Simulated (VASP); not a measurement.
Computed with AM05 GGA, VASP's PBE PAW potentials (set 64) (plane waves; VASP).

VASP input:

File KPOINTS:
```
k-points along high-symmetry lines
15
Line-mode
Reciprocal
  0.000000   0.000000   0.000000 ! GAMMA
  0.500000   0.000000   0.500000 ! X

  0.500000   0.000000   0.500000 ! X
  0.625000   0.250000   0.625000 ! U

  0.375000   0.375000   0.750000 ! K
  0.000000   0.000000   0.000000 ! GAMMA

  0.000000   0.000000   0.000000 ! GAMMA
  0.500000   0.500000   0.500000 ! L

  0.500000   0.500000   0.500000 ! L
  0.500000   0.250000   0.750000 ! W

  0.500000   0.250000   0.750000 ! W
  0.500000   0.000000   0.500000 ! X
```

### POSCAR
```
Li2Se
1
   -0.0000000000     2.9940705724     2.9940705724
    2.9940705724     0.0000000000     2.9940705724
    2.9940705724     2.9940705724     0.0000000000
Li Se
2 1
Direct
  0.2500000000   0.2500000000   0.2500000000
  0.7500000000   0.7500000000   0.7500000000
  1.0000000000   0.0000000000   1.0000000000
```

### INCAR
```
SYSTEM = Li2Se
PREC = Accurate
ENCUT = 520
EDIFF = 1E-7
NELM = 100
ALGO = Normal
LREAL = .FALSE.
LASPH = .TRUE.
ISMEAR = 0
SIGMA = 0.05
GGA = AM
LMAXMIX = 4
LWAVE = .FALSE.
LCHARG = .FALSE.
LORBIT = 11
ICHARG = 11
```

POTCAR, in this order: Li_sv Se (PBE.64 set). Program: vasp_std. Read from the step before: CHGCAR.

The run wrote:

**OUTCAR**
```
 ion  position               nearest neighbor table
   1  0.250  0.250  0.250-   3 2.59   3 2.59   3 2.59   3 2.59
   2  0.750  0.750  0.750-   3 2.59   3 2.59   3 2.59   3 2.59
   3  0.000  0.000  0.000-   2 2.59   2 2.59   2 2.59   1 2.59   2 2.59   1 2.59   1 2.59   1 2.59
  LATTYP: Found a face centered cubic cell.
 ALAT       =     5.9881411448
 Subroutine PRICEL returns:
 Original cell was already a primitive cell.
 Subroutine GETGRP returns: Found 48 space group operations
The static configuration has the point symmetry O_h .
The dynamic configuration has the point symmetry O_h .
 Subroutine INISYM returns: Found 48 space group operations
   k-points           NKPTS =     90   k-points in BZ     NKDIM =     90   number of bands    NBANDS=     10
   number of dos      NEDOS =    301   number of ions     NIONS =      3
   total plane-waves  NPLWV =  32768
   dimension x,y,z NGX =    32 NGY =   32 NGZ =   32
   dimension x,y,z NGXF=    64 NGYF=   64 NGZF=   64
   ions per type =               2   1
   PREC   = accura    normal or accurate (medium, high low for compatibility)
   ISTART =      0    job   : 0-new  1-cont  2-samecut
   ICHARG =     11    charge: 1-file 2-atom 10-const
   ISPIN  =      1    spin polarized calculation?
   LNONCOLLINEAR =      F non collinear calculations
   LSORBIT =      F    spin-orbit coupling
   INIWAV =      1    electr: 0-lowe 1-rand  2-diag
...
```

File OSZICAR:
```
       N       E                     dE             d eps       ncg     rms          rms(c)
DAV:   1     0.370079676816E+02    0.37008E+02   -0.57683E+03  1800   0.117E+03
DAV:   2    -0.457917301732E+01   -0.41587E+02   -0.39705E+02  2148   0.187E+02
DAV:   3    -0.102058724389E+02   -0.56267E+01   -0.56109E+01  3234   0.526E+01
DAV:   4    -0.104563017504E+02   -0.25043E+00   -0.25033E+00  2458   0.118E+01
DAV:   5    -0.104621031989E+02   -0.58014E-02   -0.58011E-02  2770   0.162E+00
DAV:   6    -0.104621938434E+02   -0.90644E-04   -0.90644E-04  2486   0.177E-01
DAV:   7    -0.104621966013E+02   -0.27579E-05   -0.27579E-05  2940   0.230E-02
DAV:   8    -0.104621966787E+02   -0.77490E-07   -0.77501E-07  2416   0.268E-03
   1 F= -.10462197E+02 E0= -.10462197E+02  d E =-.162963E-14
```

File OUTCAR:
```
 val. band max:        1.0428441219   @ k =   0.0000   0.0000   0.0000

 cond. band min:       3.9799018142   @ k =   0.5000   0.0000   0.5000



 k-point     1 :       0.0000    0.0000    0.0000
  band No.  band energies     occupation
      1     -42.7891      2.00000
      2     -42.7620      2.00000
      3     -10.3636      2.00000
      4       1.0428      2.00000
      5       1.0428      2.00000
      6       1.0428      2.00000
      7       4.4502      0.00000
      8       6.6552      0.00000
      9       6.6552      0.00000
     10       6.6553      0.00000

 k-point     2 :       0.0357    0.0000    0.0357
  band No.  band energies     occupation
      1     -42.7890      2.00000
      2     -42.7620      2.00000
      3     -10.3581      2.00000
      4       0.9853      2.00000
      5       1.0168      2.00000
      6       1.0168      2.00000
      7       4.5207      0.00000
      8       6.6628      0.00000
      9       6.7003      0.00000
     10       6.7003      0.00000

 k-point     3 :       0.0714    0.0000    0.0714
  band No.  band energies     occupation
      1     -42.7887      2.00000
      2     -42.7623      2.00000
      3     -10.3417      2.00000
      4       0.8284      2.00000
      5       0.9421      2.00000
      6       0.9421      2.00000
      7       4.7111      0.00000
      8       6.6848      0.00000
      9       6.8319      0.00000
     10       6.8319      0.00000

 k-point     4 :       0.1071    0.0000    0.1071
  band No.  band energies     occupation
      1     -42.7880      2.00000
      2     -42.7628      2.00000
      3     -10.3153      2.00000
      4       0.6064      2.00000
      5       0.8274      2.00000
      6       0.8274      2.00000
      7       4.9687      0.00000
      8       6.7203      0.00000
      9       7.0408      0.00000
     10       7.0409      0.00000

 k-point     5 :       0.1429    0.0000    0.1429
  band No.  band energies     occupation
...
```

The density is held fixed in this step, so its total energy and stress have no physical meaning.

The compound is Li2Se in the antifluorite structure. It was relaxed first.
